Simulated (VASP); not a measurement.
# LaAs (zincblende): one PBE single-point calculation in two programs

```cif
data_structure
_symmetry_space_group_name_H-M 'P 1'
_symmetry_Int_Tables_number 1
_cell_length_a 4.8085
_cell_length_b 4.8085
_cell_length_c 4.8085
_cell_angle_alpha 60.000
_cell_angle_beta 60.000
_cell_angle_gamma 60.000
_cell_volume 78.62
loop_
_atom_site_label
_atom_site_type_symbol
_atom_site_fract_x
_atom_site_fract_y
_atom_site_fract_z
_atom_site_occupancy
La1 La 0.00000 0.00000 0.00000 1
As1 As 0.25000 0.25000 0.25000 1
```

The two codes use different PAW datasets and cutoffs. VASP's cell holds 16 valence electrons and the unnamed code's 26. The unnamed code's stress includes a Pulay correction; VASP's doesn't.

Cutoffs: 520 eV in VASP, 420 eV in the unnamed code. k meshes: 6×6×6 and 6×6×6.

|  | VASP | unnamed code |
| --- | --- | --- |
| gap between bands v and c | 1.44 eV | 1.44 eV |
| least direct gap | 1.44 eV | 1.44 eV |
| pressure | 0.1 GPa | 0.1 GPa |

Band v is the last that the valence electrons fill when counted band by band, and c is the next. Levels in eV from the top of v, the unnamed code:

| point | v−1 | v | c | c+1 |
| --- | --- | --- | --- | --- |
| Γ | -1.16 | -1.16 | 1.54 | 2.55 |
| X | -0.02 | -0.02 | 1.52 | 2.39 |
| K | -0.40 | -0.26 | 1.47 | 2.45 |
| L | -0.79 | -0.79 | 2.26 | 2.43 |
| W | -0.98 | 0.00 | 1.44 | 2.40 |

VASP:

| point | v−1 | v | c | c+1 |
| --- | --- | --- | --- | --- |
| Γ | -1.15 | -1.15 | 1.56 | 2.62 |
| X | -0.02 | -0.02 | 1.52 | 2.44 |
| K | -0.40 | -0.26 | 1.47 | 2.51 |
| L | -0.78 | -0.78 | 2.31 | 2.49 |
| W | -0.97 | 0.00 | 1.44 | 2.44 |

Run time: the PBE single point behind this (2 atoms in its input) took 28 s of wall time on one MPI rank of Intel Xeon Platinum 8488C. Command: `mpirun -np 1 vasp_std`. The host was shared, so the time is rough.
